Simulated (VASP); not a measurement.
# ScF3 (Pm-3m) in VASP: further runs

ScF3 is run at these levels: LDA, r2SCAN; tasks: single point.

All numbers are computed with VASP 6.6.1; they aren't measurements. Logs are shortened: lines on timing, memory, paths and dates and some standing lists are left out, and cuts for length are marked.

### Step 1. The cell of the first run

It takes space group Pm-3m (No. 221, cubic). The conventional cell has a = 3.950 Å, b = 3.950 Å, c = 3.950 Å, α = 90.00°, β = 90.00°, γ = 90.00°. Sc (site symmetry m-3m) has 6 F at 1.98 Å within 2.6 Å. Within 2.6 Å of F (site symmetry 4/mmm) lie 2 Sc at 1.98 Å.

### Step 2. Single point, LDA

Input file INCAR:

```
PREC = Accurate ; ENCUT = 600
EDIFF = 1E-6 ; ISMEAR = 0
SIGMA = 0.01 ; LREAL = False
LASPH = True ; NELM = 120
ALGO = Normal ; ISIF = 2
LWAVE = False ; LCHARG = True
LELF = True ; LVHAR = True
NBANDS = 24 ; GGA_COMPAT = False
```

Input file KPOINTS:

```
regular mesh
0
Gamma
  6 6 6
```

Input file POSCAR:

```
ScF3
1.0
    3.9500000000      0.0000000000      0.0000000000
    0.0000000000      3.9500000000      0.0000000000
    0.0000000000      0.0000000000      3.9500000000
Sc F
1 3
Direct
    0.0000000000      0.0000000000      0.0000000000
    0.5000000000      0.0000000000      0.0000000000
    0.0000000000      0.5000000000      0.0000000000
    0.0000000000      0.0000000000      0.5000000000
```

Potentials or basis: VASP PAW LDA potentials, release 64 (Sc_sv, F).

The run is started by

```sh
cat potpaw_LDA.64/Sc_sv/POTCAR potpaw_LDA.64/F/POTCAR > POTCAR
mpirun -np 1 vasp_std > vasp.out
```

OUTCAR:

```text
PREC = Accurate
   ENCUT = 600
   EDIFF = 1E-6
   ISMEAR = 0
   LREAL = False
   LASPH = True
   NELM = 120
   ISIF = 2

 ion  position               nearest neighbor table
   1  0.000  0.000  0.000-   2 1.98   3 1.98   4 1.98   4 1.98   3 1.98   2 1.98
   2  0.500  0.000  0.000-   1 1.98   1 1.98
   3  0.000  0.500  0.000-   1 1.98   1 1.98
   4  0.000  0.000  0.500-   1 1.98   1 1.98

  LATTYP: Found a simple cubic cell.
 ALAT       =     3.9500000000

  Lattice vectors:

 A1 = (   3.9500000000,   0.0000000000,   0.0000000000)
 A2 = (   0.0000000000,   3.9500000000,   0.0000000000)
 A3 = (   0.0000000000,   0.0000000000,   3.9500000000)

Analysis of symmetry for initial positions (statically):
=====================================================================
 Subroutine PRICEL returns:
 Original cell was already a primitive cell.

 Routine SETGRP: Setting up the symmetry group for a
 simple cubic supercell.

 Subroutine GETGRP returns: Found 48 space group operations
 (whereof 48 operations were pure point group operations)
 out of a pool of 48 trial point group operations.

The static configuration has the point symmetry O_h .

Analysis of symmetry for dynamics (positions and initial velocities):
=====================================================================
 Subroutine PRICEL returns:
 Original cell was already a primitive cell.

 Routine SETGRP: Setting up the symmetry group for a
 simple cubic supercell.

 Subroutine GETGRP returns: Found 48 space group operations
 (whereof 48 operations were pure point group operations)
 out of a pool of 48 trial point group operations.

The dynamic configuration has the point symmetry O_h .

 Subroutine INISYM returns: Found 48 space group operations
 (whereof 48 operations are pure point group operations),
 and found     1 'primitive' translations

----------------------------------------------------------------------------------------

                                     Primitive cell

  volume of cell :      61.6299

  direct lattice vectors                    reciprocal lattice vectors
     3.950000000  0.000000000  0.000000000     0.253164557  0.000000000  0.000000000
     0.000000000  3.950000000  0.000000000     0.000000000  0.253164557  0.000000000
     0.000000000  0.000000000  3.950000000     0.000000000  0.000000000  0.253164557

  length of vectors
     3.950000000  3.950000000  3.950000000     0.253164557  0.253164557  0.253164557

[... 78 lines left out ...]
   NELM   =    120;   NELMIN=  2; NELMDL= -5     # of ELM steps
   EDIFF  = 0.1E-05   stopping-criterion for ELM
   LREAL  =      F    real-space projection
   EDIFFG = 0.1E-04   stopping-criterion for IOM
   NSW    =      0    number of steps for IOM
   IBRION =     -1    ionic relax: 0-MD 1-quasi-New 2-CG
   NFREE  =      0    steps in history (QN), initial steepest desc. (CG)
   ISIF   =      2    stress and relaxation
   ISYM   =      2    0-nonsym 1-usesym 2-fastsym
   POTIM  = 0.5000    time-step for ionic-motion
   TEBEG  =    0.0;   TEEND  =   0.0 temperature during run
   PSTRESS=    0.0 pullay stress
   NELECT =      32.0000    total number of electrons
   NUPDOWN=      -1.0000    fix difference up-down
   EMIN   =  10.00;   EMAX   =-10.00  energy-range for DOS
   EFERMI =   0.00;   METHOD = LEGACY
   ISMEAR =     0;   SIGMA  =   0.01  broadening in eV -4-tet -1-fermi 0-gaus
   EFERMI_NEDOS =   21; number of points for ismear=-14 and -15
   IALGO  =     38    algorithm
   IMIX   =      4    mixing-type and parameters
     AMIX     =   0.40;   BMIX     =  1.00
     AMIX_MAG =   1.60;   BMIX_MAG =  1.00
  volume/ion in A,a.u.               =      15.41       103.97
  Fermi-wavevector in a.u.,A,eV,Ry     =   1.315814  2.486527 23.556659  1.731366
  Thomas-Fermi vector in A             =   2.445970
   LORBIT       =      0    0 simple, 1 ext, 2 COOP (PROOUT), +10 PAW based schemes
   GGA     = CA    functional components
   LHFCALC =     F    Hartree Fock is set to
   AEXX    =    0.0000 exact exchange contribution
   IVDW    =     0    specifies the selected vdW correction
   LEPSILON=     F    determine dielectric tensor
   LRPA    =     F    only Hartree local field effects (RPA)
 non-spin polarized calculation
 Gauss-broadening in eV      SIGMA  =   0.01
  energy-cutoff  :      600.00
  volume of cell :       61.63
 maximum number of plane-waves:      2103
 NGX is ok and might be reduce to    32
   NGX = 15   NGY = 15   NGZ = 15

 number of electron      31.9999978 magnetization

 Free energy of the ion-electron system (eV)
  ---------------------------------------------------
  ext. energy  EPLUGINS =         0.00000000
  ---------------------------------------------------
  free energy    TOTEN  =       -29.57770087 eV

  energy without entropy =      -29.57770087  energy(sigma->0) =      -29.57770087

 E-fermi :  -3.4524     XC(G=0):  -9.0845

 val. band max:       -3.6462143261   @ k =   0.5000   0.5000   0.5000
 cond. band min:       2.7759353655   @ k =   0.0000   0.0000   0.0000
 fundamental gap:      6.4221496916
 Fermi energy:        -3.4524378800

 k-point     1 :       0.0000    0.0000    0.0000
  band No.  band energies     occupation
      1     -48.6049      2.00000
      2     -27.6908      2.00000
      3     -27.6908      2.00000
      4     -27.6908      2.00000
      5     -23.3976      2.00000
      6     -23.1097      2.00000
[... 529 lines left out ...]
     23      11.7130      0.00000
     24      11.7130      0.00000

------------------------ aborting loop because EDIFF is reached ----------------------------------------

  FORCE on cell =-STRESS in cart. coord.  units (eV):
  Direction    XX          YY          ZZ          XY          YZ          ZX
  --------------------------------------------------------------------------------------
  -------------------------------------------------------------------------------------
  Total        1.0073260      1.0073260      1.0073260      0.0000000     -0.0000000      0.0000000
  in kB       26.1872173     26.1872173     26.1872173      0.0000000     -0.0000000      0.0000000
  external PRESSURE =      26.1872173 kB  Pullay stress =       0.0000000 kB

 VOLUME and BASIS-vectors are now :
 -----------------------------------------------------------------------------
  energy-cutoff  :      600.00
  volume of cell :       61.63
      direct lattice vectors                 reciprocal lattice vectors
     3.950000000  0.000000000  0.000000000     0.253164557  0.000000000  0.000000000
     0.000000000  3.950000000  0.000000000     0.000000000  0.253164557  0.000000000
     0.000000000  0.000000000  3.950000000     0.000000000  0.000000000  0.253164557

 POSITION                                       TOTAL-FORCE (eV/Angst)
 -----------------------------------------------------------------------------------
      0.00000      0.00000      0.00000         0.000000      0.000000      0.000000
      1.97500      0.00000      0.00000         0.000000      0.000000      0.000000
      0.00000      1.97500      0.00000         0.000000      0.000000      0.000000
      0.00000      0.00000      1.97500         0.000000      0.000000      0.000000
 -----------------------------------------------------------------------------------
    total drift:                                0.000000      0.000000     -0.000000

  FREE ENERGIE OF THE ION-ELECTRON SYSTEM (eV)
  ---------------------------------------------------
  free  energy   TOTEN  =       -29.5777008744 eV

  energy  without entropy=      -29.5777008744  energy(sigma->0) =      -29.57770087
```

It took 21 s on 1 thread of Intel Xeon 8481C, shared host; peak memory 0.17 GiB.

What came out:

```
Free energy            : -29.5777 eV
Pressure               : 2.6 GPa
Band gap on the k mesh : 6.42 eV (least direct gap 6.96 eV)
```

A k mesh can miss the band edges.

### Step 3. Single point, r2SCAN

This run uses another cell than the first one, of 16.24 Å³/atom.

Input file POSCAR:

```
ScF3
1.0
    4.0200000000      0.0000000000      0.0000000000
    0.0000000000      4.0200000000      0.0000000000
    0.0000000000      0.0000000000      4.0200000000
Sc F
1 3
Direct
    0.0000000000      0.0000000000      0.0000000000
    0.5000000000      0.0000000000      0.0000000000
    0.0000000000      0.5000000000      0.0000000000
    0.0000000000      0.0000000000      0.5000000000
```

Input file INCAR.step1:

```
SYSTEM = ScF3
ALGO     = Normal         ! electronic algorithm
EDIFF    = 1E-5           ! SCF threshold, eV
ENCUT    = 660            ! plane-wave cutoff, eV
GGA      = PE             ! functional
GGA_COMPAT= .FALSE.      
ISMEAR   = 0              ! smearing method
LASPH    = .TRUE.         ! aspherical terms in the spheres
LCHARG   = .FALSE.        ! write CHGCAR
LREAL    = .FALSE.        ! projectors in reciprocal space
LWAVE    = .TRUE.         ! write WAVECAR
NBANDS   = 24             ! bands
NELM     = 120            ! most SCF steps
PREC     = Accurate       ! precision mode
SIGMA    = 0.01           ! smearing width, eV
```

Input file INCAR.step2:

```
SYSTEM = ScF3
ALGO     = Normal         ! electronic algorithm
EDIFF    = 1E-6           ! SCF threshold, eV
ENCUT    = 660            ! plane-wave cutoff, eV
GGA_COMPAT= .FALSE.      
ISIF     = 2              ! what is computed and relaxed
ISMEAR   = 0              ! smearing method
ISTART   = 1            
LASPH    = .TRUE.         ! aspherical terms in the spheres
LCHARG   = .FALSE.        ! write CHGCAR
LMIXTAU  = .TRUE.       
LREAL    = .FALSE.        ! projectors in reciprocal space
LWAVE    = .FALSE.        ! write WAVECAR
METAGGA  = R2SCAN         ! meta-GGA
NBANDS   = 24             ! bands
NELM     = 120            ! most SCF steps
PREC     = Accurate       ! precision mode
SIGMA    = 0.01           ! smearing width, eV
```

Input file KPOINTS:

```
k-points
0
G
  6 6 6
  0 0 0
```

Potentials or basis: VASP PAW PBE potentials, release 64 (Sc_sv, F).

The run is started by

```sh
cat potpaw_PBE.64/Sc_sv/POTCAR potpaw_PBE.64/F/POTCAR > POTCAR
cp INCAR.step1 INCAR
mpirun -np 1 vasp_std > vasp.out
cp INCAR.step2 INCAR
mpirun -np 1 vasp_std > vasp.out
```

It took 96 s on 1 thread of Intel Xeon 8481C, shared host; peak memory 0.23 GiB.

The run converged. Its results:

```yaml
Free_energy: -37.6394 eV
Pressure: 1.5 GPa
Band_gap_on_the_k_mesh: 7.06 eV (least direct gap 7.58 eV)
```

Levels at points of the mesh, in eV from the valence-band top:
| k point | band 14 | band 15 | band 16 | band 17 | band 18 | band 19 |
| --- | --- | --- | --- | --- | --- | --- |
| (0.00, 0.00, 0.00) | -0.52 | -0.52 | -0.52 | 7.06 | 7.06 | 7.06 |
| (0.50, 0.00, 0.00) | -0.69 | -0.53 | -0.53 | 7.10 | 7.92 | 7.92 |
| (0.50, 0.50, 0.00) | -0.92 | -0.92 | 0.00 | 7.96 | 7.96 | 8.58 |
| (0.50, 0.50, 0.50) | 0.00 | 0.00 | 0.00 | 8.63 | 8.63 | 8.63 |

Caveat: the PAW data sets were made with another functional, which shifts forces and pressure a little.

### Step 4. Single point, LDA

This run uses another cell than the first one, of 15.06 Å³/atom.

Input file INCAR:

```
PREC     = Accurate       # precision mode
ENCUT    = 600            # plane-wave cutoff, eV
EDIFF    = 1E-6           # SCF threshold, eV
ISMEAR   = 0              # smearing method
SIGMA    = 0.01           # smearing width, eV
LREAL    = False          # projectors in reciprocal space
LASPH    = True           # aspherical terms in the spheres
NELM     = 120            # most SCF steps
ALGO     = Normal         # electronic algorithm
ISIF     = 2              # what is computed and relaxed
LWAVE    = False          # write WAVECAR
LCHARG   = False          # write CHGCAR
NBANDS   = 24             # bands
GGA_COMPAT= False
```

Input file KPOINTS:

```
regular mesh
0
Gamma
  6 6 6
```

Input file POSCAR:

```
ScF3
1.0
    3.9200000000      0.0000000000      0.0000000000
    0.0000000000      3.9200000000      0.0000000000
    0.0000000000      0.0000000000      3.9200000000
Sc F
1 3
Direct
    0.0000000000      0.0000000000      0.0000000000
    0.5000000000      0.0000000000      0.0000000000
    0.0000000000      0.5000000000      0.0000000000
    0.0000000000      0.0000000000      0.5000000000
```

Potentials or basis: VASP PAW LDA potentials, release 64 (Sc_sv, F).

The run is started by

```sh
cat potpaw_LDA.64/Sc_sv/POTCAR potpaw_LDA.64/F/POTCAR > POTCAR
mpirun -np 1 vasp_std > vasp.out
```

Wall time 26 s (1 thread of Intel Xeon 8481C, shared host); peak memory 0.17 GiB.

Results (log left out):

* Free energy: -29.5391 eV
* Pressure: 5.5 GPa
* Band gap on the k mesh: 6.53 eV (least direct gap 7.06 eV)

Levels at points of the mesh, in eV from the valence-band top:
```csv
k point,band 12,band 13,band 14,band 15,band 16,band 17,band 18,band 19,band 20,band 21
"(0.00, 0.00, 0.00)",-0.66,-0.66,-0.53,-0.53,-0.53,6.53,6.53,6.53,7.77,8.62
"(0.50, 0.00, 0.00)",-1.32,-1.32,-0.80,-0.56,-0.56,6.58,7.60,7.60,8.65,9.89
"(0.50, 0.50, 0.00)",-1.29,-1.19,-1.07,-1.07,-0.01,7.64,7.64,8.38,9.39,11.68
"(0.50, 0.50, 0.50)",-2.57,-2.57,0.00,0.00,0.00,8.44,8.44,8.44,11.63,11.69
```

Caveat: the cell stands under pressure.

### Step 5. Summary

```csv
level,potentials or basis,cell,cutoff (eV),gap on the mesh (eV),pressure (GPa)
LDA,"VASP PAW LDA potentials, release 64 (Sc_sv, F)","a = 3.950 Å, 4 atoms",600,6.42,2.6
r2SCAN,"VASP PAW PBE potentials, release 64 (Sc_sv, F)","a = 4.020 Å, 4 atoms",660,7.06,1.5
LDA,"VASP PAW LDA potentials, release 64 (Sc_sv, F)","a = 3.920 Å, 4 atoms",600,6.53,5.5
```

Alike in all rows: task single point; no spin polarisation; k mesh 6 × 6 × 6; smearing gaussian 0.01 eV.

Caveats: the PAW data sets were made with another functional, which shifts forces and pressure a little (at least some runs); the cell stands under pressure (at least some runs).

Absolute energies hang on the potentials; compare differences alone.
